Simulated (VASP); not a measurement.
```
CELL_PARAMETERS angstrom
     -2.86350     2.84118     1.59930
      2.86350    -2.84118     1.59930
      2.86350     2.84118    -1.59930
ATOMIC_POSITIONS crystal
  Sn 0.25000 0.75000 0.50000
  Sn 0.00000 0.00561 0.00561
```

The base run (VASP): PBE GGA, plane waves, VASP's PBE PAW potentials (set 64). Numerical set-up: 400 eV cut-off, 12×12×12 Γ-centred mesh, first-order Methfessel-Paxton smearing of 0.10 eV, potentials Sn_d.

One setting is varied; ΔE counts from the most expensive setting. The base run took about 2 core-minutes. Costs are core time on shared hosts, one run each; read them as rough ratios.

Pressures at a finite cut-off, here 400 eV, hold a Pulay part, which this task's highest cut-off puts under 0.2 GPa.

```json
[
 {"setting": "KGAMMA = .TRUE., KSPACING = 0.5, KPOINTS file removed", "cost over the base run": "about 1/8", "electronic steps": "11", "ΔE (meV/atom)": "16.3", "pressure (GPa)": "5.62"},
 {"setting": "KGAMMA = .TRUE., KSPACING = 0.35, KPOINTS file removed", "cost over the base run": "about 1/4", "electronic steps": "11", "ΔE (meV/atom)": "-8.2", "pressure (GPa)": "5.05"},
 {"setting": "KGAMMA = .TRUE., KSPACING = 0.3, KPOINTS file removed", "cost over the base run": "about 1/2", "electronic steps": "11", "ΔE (meV/atom)": "-3.2", "pressure (GPa)": "5.18"},
 {"setting": "KGAMMA = .TRUE., KSPACING = 0.25, KPOINTS file removed", "cost over the base run": "within a factor of 2", "electronic steps": "11", "ΔE (meV/atom)": "-2.7", "pressure (GPa)": "5.19"},
 {"setting": "base run", "cost over the base run": "reference", "electronic steps": "11", "ΔE (meV/atom)": "-2.5", "pressure (GPa)": "5.27"},
 {"setting": "KGAMMA = .TRUE., KSPACING = 0.16, KPOINTS file removed", "cost over the base run": "about 2 times", "electronic steps": "11", "ΔE (meV/atom)": "0.0", "pressure (GPa)": "5.17"}
]
```

Left out are runs that failed, have no time on record or changed the cell.

The compound is Sn in the beta structure. The cell was not relaxed at this level, it is distorted from the ideal structure.
